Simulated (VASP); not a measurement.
A convergence study with VASP on Lu (hcp): one setting is varied, all else stays as given below, so the limit is that of these other settings. The cell's lengths are 1 % over those of the tabulated start and one atom is moved, so it is off equilibrium.

```xyz
2
Lattice="1.7675 -3.0614 0.0000 1.7675 3.0614 0.0000 0.0000 0.0000 5.6055" Properties=species:S:1:pos:R:3 pbc="T T T"
Lu     1.7675     1.0205     1.4014
Lu     1.8281    -1.0205     4.2041
```

All values below come from PBE GGA, VASP's PBE PAW potentials (set 64) (plane waves; VASP). The tightest run used: 1000 eV cut-off, 13×13×8 Γ-centred mesh, first-order Methfessel-Paxton smearing of 0.10 eV, potentials Lu_3.

Task: The settings run are ENCUT = 150; ENCUT = 250; ENCUT = 350; ENCUT = 450; ENCUT = 550; ENCUT = 600; ENCUT = 650; ENCUT = 700; ENCUT = 750; ENCUT = 800; ENCUT = 850; ENCUT = 1000. From which on does the energy per atom stay within 0.001 eV/atom of the tightest run?

Result: From ENCUT = 350 on: it is off by 0.0004 there and by no more than 0.001 in any finer run, while ENCUT = 250 is off by 0.0027.
```csv
setting,E (eV/atom),pressure (GPa),plane waves,difference judged (eV/atom)
ENCUT = 150,-4.4068,-2.34,265,0.0400
ENCUT = 250,-4.4441,-1.41,559,0.0027
ENCUT = 350,-4.4463,-1.37,929,0.0004
ENCUT = 450,-4.4467,-1.36,1331,0.0001
ENCUT = 550,-4.4468,-1.35,1798,0.0000
ENCUT = 600,-4.4468,-1.36,2042,0.0000
ENCUT = 650,-4.4468,-1.36,2321,0.0000
ENCUT = 700,-4.4468,-1.36,2580,0.0000
ENCUT = 750,-4.4468,-1.36,2853,0.0000
ENCUT = 800,-4.4468,-1.36,3158,0.0000
ENCUT = 850,-4.4468,-1.36,3470,0.0000
ENCUT = 1000,-4.4468,-1.36,4388,0.0000
```

Left out are rungs that failed or repeat a setting and relaxations that didn't move; long series are thinned to 24 rows.

The compound is Lu in the hcp structure. The cell was not relaxed at this level, it is distorted from the ideal structure.
